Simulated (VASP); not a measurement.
```
CELL_PARAMETERS angstrom
      2.00889    -3.47951     0.00000
      2.00889     3.47951     0.00000
      0.00000     0.00000     5.49232
ATOMIC_POSITIONS crystal
  Mn 0.00000 0.00000 0.50000
  Mn 0.00000 0.00000 0.00000
  Sb 0.33333 0.66667 0.25000
  Sb 0.66667 0.33333 0.75000
```
Starting moments (μB, in the order of the record's atoms Mn Mn Sb Sb): 2.8 2.8 -0.1 -0.1.

The numbers are results of PBEsol GGA, VASP's PBE PAW potentials (set 64) (plane waves; VASP), not measurements. Run with 480 eV cut-off, 8×8×6 Γ-centred mesh, first-order Methfessel-Paxton smearing of 0.10 eV, potentials Mn_pv Sb.

Question: Give the stress tensor in GPa (positive for a compressed cell).

Answer: 
```
-1.33   0.00   0.00
 0.00  -1.33   0.00
 0.00   0.00  -0.91
```
The pressure is its mean diagonal, -1.19 GPa.

The compound is MnSb in the NiAs type structure. This cell was strained or had an atom moved on purpose.
